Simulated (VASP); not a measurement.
# As (grey arsenic) with PBEsol: from relaxation to properties, part 2 of 3

Aim: relax As (grey arsenic), then compute properties on the relaxed cell. The start is a cell from a database of measured crystal structures.

VASP 6.6.1; PBEsol; plane waves and PAW (As).

Still holding for the runs below: The k-mesh is coarse for a metal.

So far. Step 2 (Full relaxation (PBEsol)): It ends with a largest force of 0.005 eV/Å and a pressure of 0.04 GPa. The volume lies -2.2 % from that of the database's start, which holds the thermal and zero-point expansion of its experiment. Step 3 (Second relaxation): It ends with a largest force of 0.005 eV/Å and a pressure of 0.04 GPa. The volume moved by under 0.01 %: the run met its threshold at the first step. The relaxed cell has a = 3.789, c = 10.161 Å (conventional setting).

The database entry behind the starting cell differs from later determinations by our own check (old inner coordinate), so it need not match the best structure at ambient conditions.

### 4. Single point with fields (PBEsol)

A single point on the relaxed cell gives a clean self-consistent state, with density, ELF and potential written out.

The input, INCAR:

```
SYSTEM = As
PREC = Accurate
ENCUT = 400
EDIFF = 1E-06
NELM = 100
ISMEAR = 0
SIGMA = 0.05
LREAL = .FALSE.
ALGO = Normal
GGA = PS
NBANDS = 11
LORBIT = 11
LWAVE = .FALSE.
LCHARG = .TRUE.
ISIF = 2
LELF = .TRUE.
LVHAR = .TRUE.
```

The input, POSCAR:

```
As
1.0
    1.8945330176      1.0938091477      3.3870396653
   -1.8945330176      1.0938091477      3.3870396653
    0.0000000000     -2.1876182954      3.3870396653
As
2
Direct
    0.7707513570      0.7707513570      0.7707513570
    0.2292486430      0.2292486430      0.2292486430
```

The input, KPOINTS:

```
Automatic mesh
0
Gamma
6 6 6
0 0 0
```

Potentials, in the order of the species: As (PBE family, release 64).

Launch:

```
$ mpirun -np 2 vasp_std
```

The program printed:

```text
[banner, memory and clock lines left out]
running    2 mpi-ranks, on    1 nodes
 distrk:  each k-point on    2 cores,    1 groups
 distr:  one band on    1 cores,    2 groups

 POSCAR found type information on POSCAR As
 POSCAR found :  1 types and       2 ions
 [... a notice as in an earlier step ...]

 LDA part: xc-table for (Slater+PW92), standard interpolation
|                                                                             |
|           W    W    AA    RRRRR   N    N  II  N    N   GGGG   !!!           |
|           W    W   A  A   R    R  NN   N  II  NN   N  G    G  !!!           |
|           W    W  A    A  R    R  N N  N  II  N N  N  G       !!!           |
|           W WW W  AAAAAA  RRRRR   N  N N  II  N  N N  G  GGG   !            |
|           WW  WW  A    A  R   R   N   NN  II  N   NN  G    G                |
|           W    W  A    A  R    R  N    N  II  N    N   GGGG   !!!           |
|                                                                             |
|     The number of bands has been changed from the values supplied in        |
|     The orbitals not found in the WAVECAR file will be initialized with     |
|     random numbers, which is usually adequate. For correlated               |
|     calculations, however, you should redo the groundstate calculation.     |
|     I found NBANDS = 11. Now, NBANDS = 12.                                  |
|                                                                             |

 POSCAR, INCAR and KPOINTS ok, starting setup
 FFT: planning ... GRIDC
 FFT: planning ... GRID_SOFT
 FFT: planning ... GRID
 WAVECAR not read
 entering main loop
       N       E                     dE             d eps       ncg     rms          rms(c)
DAV:   1     0.217613217022E+02    0.21761E+02   -0.36719E+03   768   0.565E+02
DAV:   2    -0.914843355820E+01   -0.30910E+02   -0.29874E+02  1020   0.999E+01
DAV:   3    -0.102761555284E+02   -0.11277E+01   -0.11238E+01   952   0.198E+01
DAV:   4    -0.102801695029E+02   -0.40140E-02   -0.40138E-02   868   0.143E+00
DAV:   5    -0.102801791103E+02   -0.96075E-05   -0.96075E-05   976   0.708E-02    0.336E+00
DAV:   6    -0.102614489930E+02    0.18730E-01   -0.41367E-03   848   0.369E-01    0.199E+00
DAV:   7    -0.102511481231E+02    0.10301E-01   -0.89744E-03   892   0.558E-01    0.649E-02
DAV:   8    -0.102511887850E+02   -0.40662E-04   -0.15861E-04   896   0.794E-02    0.186E-02
DAV:   9    -0.102511977614E+02   -0.89764E-05   -0.12989E-05   936   0.222E-02    0.606E-03
DAV:  10    -0.102511972872E+02    0.47420E-06   -0.12975E-06   600   0.601E-03
   1 F= -.10251197E+02 E0= -.10250805E+02  d E =-.783597E-03
```

The job ended after 3.6 s (2 MPI ranks of Intel Xeon 6975P-C (Granite Rapids), shared host; peak memory 0.24 GiB; 5.2 s of CPU time).

From OUTCAR (step 4):

```text
The static configuration has the point symmetry D_3d.

 Found     32 irreducible k-points:

   k-points           NKPTS =     32   k-points in BZ     NKDIM =     32   number of bands    NBANDS=     12

   NELECT =      10.0000    total number of electrons

 E-fermi :   5.5741

 k-point     2 :       0.1667    0.0000   -0.0000
  band No.  band energies     occupation
      1      -9.1938      2.00000
      2      -1.4064      2.00000
      3       3.1099      2.00000
      4       3.2820      2.00000
      5       3.8248      2.00000
      6       7.4727      0.00000
      7       7.9589      0.00000
      8       8.0567      0.00000
      9      11.1059      0.00000
     10      11.8704      0.00000
    ...

 k-point     3 :       0.3333    0.0000    0.0000
  band No.  band energies     occupation
      1      -8.1029      2.00000
      2      -3.8343      2.00000
      3       3.0066      2.00000
      4       3.0171      2.00000
      5       4.4740      2.00000
      6       6.2553      0.00000
      7       6.5979      0.00000
      8       6.9881      0.00000
      9      12.4572      0.00000
     10      13.4045      0.00000
    ...

  Total        0.0108976      0.0108976      0.0123242      0.0000000     -0.0000000      0.0000000
  in kB        0.4145986      0.4145986      0.4688705      0.0000000     -0.0000000      0.0000000
  external PRESSURE =       0.4326893 kB  Pullay stress =       0.0000000 kB

 POSITION                                       TOTAL-FORCE (eV/Angst)
 -----------------------------------------------------------------------------------
      0.00000      0.00000      7.83170         0.000000     -0.000000      0.004566
      0.00000      0.00000      2.32942         0.000000      0.000000     -0.004566
 -----------------------------------------------------------------------------------
    total drift:                                0.000000     -0.000000     -0.000000

  FREE ENERGIE OF THE ION-ELECTRON SYSTEM (eV)
  ---------------------------------------------------
  free  energy   TOTEN  =       -10.2511972872 eV

  energy  without entropy=      -10.2504136906  energy(sigma->0) =      -10.25080549

[... 10 parts as in an earlier step ...]

[... 3 further parts left out ...]
```

This step gave:

```yaml
scf_cycles: 10
bands: 12
pressure: 0.04327 GPa
```

Valence electrons inside each PAW sphere by angular momentum. Sphere charges, by row:

```csv
atom,s (e),p (e),d (e),tot (e)
As1,1.305,1.345,0.05,2.701
As2,1.305,1.345,0.05,2.701
```

Electrostatic potential energy in the ac plane of the conventional cell at fractional y = 0.333, with atoms of As within 0.2 Å of it. With pseudopotentials it is smooth inside the atoms' cores, unlike the true potential.

Ten even steps from '_' (-45 eV) to '@' (3 eV), each cell a mean:
```
@@@@@@@@@@@@@@@@@@@@@@@@@@@@
@@%%%%%%@@@@@@@@@@@@@@@@@@@@
%%%%%%%%%%@@@@@@@@@@@@@@@@@@
@@%%%%%%%%@@@@@@@@@@@@@@@@@@
%%%%%%%%%%@@@@@@@@@@@@@@@@@@
%%%%%%%%%%@@@@@@@@@@@@@@@@@@
@@@@%%@@@@@@@@@@@@@@@@@@@@@@
@@@@@@@@@@@@@@@@@@%%@@@@@@@@
@@@@@@@@@@@@%%**==----++%%@@
@@@@@@@@@@%%**..__::..__==%%
@@@@@@@@@@%%++__::**--__--##
@@@@@@@@@@%%##::______::**%%
@@%%%%%%%%@@%%%%******##%%@@
%%%%%%%%%%@@@@@@@@@@@@@@@@@@
@@@@%%%%@@@@@@@@@@@@@@@@@@@@
@@@@@@@@@@@@@@@@@@@@@@@@@@@@
@@@@@@@@@@@@@@@@@@@@@@@@@@@@
@@%%%%%%@@@@@@@@@@@@@@@@@@@@
%%%%%%%%%%@@@@@@%%%%%%@@@@@@
@@%%%%%%@@%%%%**==::--++%%%%
@@@@@@@@@@%%**____::..__==%%
@@@@@@@@@@%%++__::**--__--##
@@@@@@@@@@%%##::______::**%%
@@@@@@@@@@@@@@%%******##%%@@
```
Columns run along a (3.8 Å; values clipped at the 3rd and 97th percentile), rows up along c (10.2 Å), edges of the conventional cell, whose origin can differ from the input's. Atoms in or near the plane, at fractional coordinates: As at (0.67, 0.10), As at (0.67, 0.56).

Valence density in the ac plane of the conventional cell at fractional y = 0.333, with atoms of As within 0.2 Å of it. It is the smooth field of the valence electrons, not physical close to the nuclei.

Ten even steps from '0' (-0.14 e/Å³) to '9' (0.57 e/Å³), each cell a mean:
```
34444334444433
45554433333333
56775432222234
67876433222234
67876433222234
56765433222234
44554333333333
33333344555443
33333468999864
43334589756986
54334699402897
54445689878987
55555566777765
55555444444444
45554333222333
34444332222223
44444332222233
45554433333334
55555555555555
55555678888876
54445689645997
43334699402897
43333579989985
33333456888754
```
Columns run along a (3.8 Å), rows up along c (10.2 Å), edges of the conventional cell, whose origin can differ from the input's. Atoms in or near the plane, at fractional coordinates: As at (0.67, 0.10), As at (0.67, 0.56).

ELF in the ac plane of the conventional cell at fractional y = 0.333, with atoms of As within 0.2 Å of it. It is the smooth field of the valence electrons, not physical close to the nuclei.

Ten even steps from '0' (0.03) to '9' (0.90), each cell a mean:
```
34543223565422
56765311111112
67876420000013
67886420000024
67886420000024
67776420000013
45664211222112
23332235787642
21112479999985
31013689988997
52224788767887
54445688777887
66666666777666
56665443333334
45554311000112
23332100000001
34443210000001
56665321111123
66666555555555
65555677777776
54335788767887
42114788767887
31002589999986
21111368999864
```
Columns run along a (3.8 Å), rows up along c (10.2 Å), edges of the conventional cell, whose origin can differ from the input's. Atoms in or near the plane, at fractional coordinates: As at (0.67, 0.10), As at (0.67, 0.56).

In this run the pressure is 0.04 GPa, small enough to go on.

### 5. Bands along the symmetry lines (PBEsol)

The mesh alone shows little of the dispersion and can miss band extrema, so KPOINTS_OPT adds a path through the symmetry points after the self-consistent cycle.

The input, INCAR:

```
SYSTEM = As
PREC = Accurate
ENCUT = 400
EDIFF = 1E-06
NELM = 100
ISMEAR = 0
SIGMA = 0.05
LREAL = .FALSE.
ALGO = Normal
GGA = PS
NBANDS = 17
LORBIT = 11
LWAVE = .FALSE.
LCHARG = .FALSE.
KPAR = 2
```

POSCAR is that of step 4.

KPOINTS is that of step 4.

The input, KPOINTS_OPT:

```
Line mode
16
Line-mode
Reciprocal
  0.00000000   0.00000000   0.00000000 GAMMA
  0.50000000   0.00000000   0.00000000 L

  0.50000000   0.00000000   0.00000000 L
  0.50000000   0.23619331  -0.23619331 B1

  0.76380669   0.50000000   0.23619331 B
  0.50000000   0.50000000   0.50000000 Z

  0.50000000   0.50000000   0.50000000 Z
  0.00000000   0.00000000   0.00000000 GAMMA

  0.00000000   0.00000000   0.00000000 GAMMA
  0.36809666   0.00000000  -0.36809666 X

  0.63190334   0.36809666   0.00000000 Q
  0.50000000   0.50000000   0.00000000 F

  0.50000000   0.50000000   0.00000000 F
  0.63190334   0.63190334   0.23619331 P1

  0.63190334   0.63190334   0.23619331 P1
  0.50000000   0.50000000   0.50000000 Z

  0.50000000   0.00000000   0.00000000 L
  0.76380669   0.36809666   0.36809666 P
```

Launch:

```
$ mpirun -np 2 vasp_std
```

The program printed:

```text
[... set-up lines as in an earlier step ...]
 entering main loop
       N       E                     dE             d eps       ncg     rms          rms(c)
DAV:   1     0.219519341068E+02    0.21952E+02   -0.34835E+03  1096   0.401E+02
DAV:   2    -0.911538583562E+01   -0.31067E+02   -0.29664E+02  1438   0.848E+01
DAV:   3    -0.102765916544E+02   -0.11612E+01   -0.11573E+01  1342   0.156E+01
DAV:   4    -0.102801728538E+02   -0.35812E-02   -0.35810E-02  1352   0.101E+00
DAV:   5    -0.102801791299E+02   -0.62761E-05   -0.62756E-05  1397   0.437E-02    0.336E+00
DAV:   6    -0.102614469515E+02    0.18732E-01   -0.35178E-03  1247   0.260E-01    0.199E+00
DAV:   7    -0.102511446236E+02    0.10302E-01   -0.78394E-03  1285   0.396E-01    0.641E-02
DAV:   8    -0.102511889082E+02   -0.44285E-04   -0.17454E-04  1277   0.623E-02    0.183E-02
DAV:   9    -0.102511977029E+02   -0.87947E-05   -0.11011E-05  1358   0.152E-02    0.583E-03
DAV:  10    -0.102511972675E+02    0.43543E-06   -0.82713E-07   970   0.392E-03
   1 F= -.10251197E+02 E0= -.10250805E+02  d E =-.783597E-03
 Start KPOINTS_OPT (optional k-point list driver)
k-point batch [1-32\144]
       N       E                     dE             ncg
DAV:   1     0.854750812272E+03   -0.62458E+04     1096
DAV:   2    -0.145359920124E+03   -0.10001E+04     1437
DAV:   3    -0.186306547025E+03   -0.40947E+02     1355
DAV:   4    -0.186424573340E+03   -0.11803E+00     1372
DAV:   5    -0.186424754852E+03   -0.18151E-03     1425
DAV:   6    -0.186424755302E+03   -0.45034E-06     1162
[...]
k-point batch [129-144\144]
       N       E                     dE             ncg
DAV:   1     0.487070178088E+04   -0.42815E+04      544
DAV:   2     0.438657827047E+04   -0.48412E+03      749
DAV:   3     0.436899498290E+04   -0.17583E+02      663
DAV:   4     0.436893974686E+04   -0.55236E-01      749
DAV:   5     0.436893964676E+04   -0.10009E-03      640
DAV:   6     0.436893964647E+04   -0.29331E-06      574
```

Wall time 11 s (2 MPI ranks); peak memory 0.31 GiB.

OUTCAR, selected parts (step 5):

```text
   k-points           NKPTS =     32   k-points in BZ     NKDIM =     32   number of bands    NBANDS=     17

   NELECT =      10.0000    total number of electrons

 E-fermi :   5.5741

 k-point     1 :       0.0000    0.0000    0.0000
  band No.  band energies     occupation
      1      -9.5666      2.00000
      2      -0.0743      2.00000
      3       3.1816      2.00000
      4       3.4595      2.00000
      5       3.4595      2.00000
      6       7.5132      0.00000
      7       8.6058      0.00000
      8       8.6058      0.00000
      9      12.0355      0.00000
     10      12.0355      0.00000
    ...

  Total        0.0110990      0.0110990      0.0122566      0.0000000     -0.0000000      0.0000000
  in kB        0.4222603      0.4222603      0.4663006      0.0000000     -0.0000000      0.0000000
  external PRESSURE =       0.4369404 kB  Pullay stress =       0.0000000 kB

 POSITION                                       TOTAL-FORCE (eV/Angst)
 -----------------------------------------------------------------------------------
      0.00000      0.00000      7.83170         0.000000      0.000000      0.004619
      0.00000      0.00000      2.32942         0.000000      0.000000     -0.004619
 -----------------------------------------------------------------------------------
    total drift:                                0.000000     -0.000000     -0.000000

  FREE ENERGIE OF THE ION-ELECTRON SYSTEM (eV)
  ---------------------------------------------------
  free  energy   TOTEN  =       -10.2511972675 eV

  energy  without entropy=      -10.2504136708  energy(sigma->0) =      -10.25080547

[... 8 parts as in an earlier step ...]

[... 8 further parts left out ...]
```

Spin-orbit coupling is off here; it would split degenerate levels.

This step gave:

```yaml
bands: 17
pressure: 0.04369 GPa
```

The electronic bands at the labelled points (eV, zero at the Fermi level; # counts the bands kept):

```csv
point,#1,#2,#3,#4,#5,#6,#7,#8
Γ,-5.65,-2.39,-2.11,-2.11,1.94,3.03,3.03,6.46
0.47 of the way,-7.92,-2.54,-2.41,-1.48,1.45,1.90,2.04,5.87
L,-11.29,-2.67,-2.48,-0.40,-0.33,0.25,0.95,9.22
0.47 of the way,-11.21,-5.01,-3.09,-2.12,0.53,2.94,3.77,7.75
B1,-10.64,-6.01,-5.69,-1.13,1.02,5.31,5.42,7.00
jump to B,-10.64,-6.01,-5.69,-1.13,1.02,5.31,5.42,7.00
0.47 of the way,-10.03,-5.31,-4.13,-0.47,0.51,4.14,4.52,7.05
Z,-10.31,-1.78,-1.78,-0.77,0.39,0.39,1.56,8.26
0.47 of the way,-8.40,-2.00,-2.00,-1.08,1.44,1.44,1.90,6.40
Γ,-5.65,-2.39,-2.11,-2.11,1.94,3.03,3.03,6.46
0.47 of the way,-8.41,-3.91,-1.59,-1.59,0.71,1.15,3.61,5.18
X,-10.82,-6.35,-3.69,-3.57,3.26,3.55,5.06,6.56
jump to Q,-10.82,-6.35,-3.69,-3.57,3.26,3.55,5.06,6.56
0.53 of the way,-9.87,-6.42,-4.21,-4.13,2.18,5.02,5.75,7.36
F,-9.60,-6.30,-4.35,-4.31,1.46,5.63,6.70,7.59
0.47 of the way,-9.78,-6.40,-4.21,-4.01,1.74,5.07,6.36,7.38
P1,-10.21,-6.37,-3.86,-3.18,2.45,3.75,5.82,6.69
0.53 of the way,-10.12,-4.71,-2.80,-1.53,1.84,2.00,4.19,6.94
Z,-10.31,-1.78,-1.78,-0.77,0.39,0.39,1.56,8.26
jump to L,-11.29,-2.67,-2.48,-0.40,-0.33,0.25,0.95,9.22
0.47 of the way,-11.03,-4.49,-3.15,-1.96,1.46,1.85,2.96,6.81
P,-10.21,-6.37,-3.86,-3.18,2.45,3.75,5.82,6.69
```

The electronic bands as a text plot (rows in eV, shown from -8.0 to 6.4 only; labels by their first letter):

```
    6.1 |*****                   ***  ***   * *  *  ****       **
    5.5 | **          **               ** ** *    **   *        *
    4.9 |            *  **               *  *  ***  *   *      *
    4.3 |           *     *                *    *
    3.7 |           *      *              *    *     *   *    * *
    3.1 |**        *       **       ******    **      **
    2.5 | **      **               *   *      * *    **** *    **
    1.9 |*****              ** **********   **   *  *   ** * **
    1.3 |   **** **           *  *       ****     **     *  **
    0.7 |     ***  ********  ****         **              ****
    0.1 |      ****        ***                             **
   -0.5 |       **      *******                           **
   -1.1 |    ***       *       ****                      *  *
   -1.7 |  **     *  **      ****  *   *****            *  * *
   -2.3 |************       **   ********   *          *  **  *
   -2.9 |      *** *                    *    *        * *** ** **
   -3.5 |           *      **            *    **     ***     ***
   -4.1 |         *       *               *     ******   *      *
   -4.7 |          * *   * *               *                  *
   -5.3 |           * * * *                 *           *
   -5.9 |**          *****          ***      **        *       *
   -6.5 |                          *   *       ********         *
   -7.1 |  *                            *
   -7.7 |   *                     *      *
         Γ       L    B|B     Z      Γ        X|Q F  P    Z|L   P
```

There is no gap at this level.

(Continued in part 3 of 3.)

[Lines on the potential files, build, host, timing and source positions are cut from VASP's logs without a mark.]

[Logs are printed without paths, hosts, clocks, repeated set-up lines and the standing remarks that a program may print on its own settings, such as how far it seeks lower states.]

[Hosts, paths, dates, database ids (printed as entryN), source tags and the programs' standing remarks are cut or masked in the printed files.]

[A measured line is paired with the nearest computed mode of its activity, which favours agreement.]

[In band tables of VASP the shares of atoms and orbitals are scaled to a sum of 1 inside the atoms' spheres.]
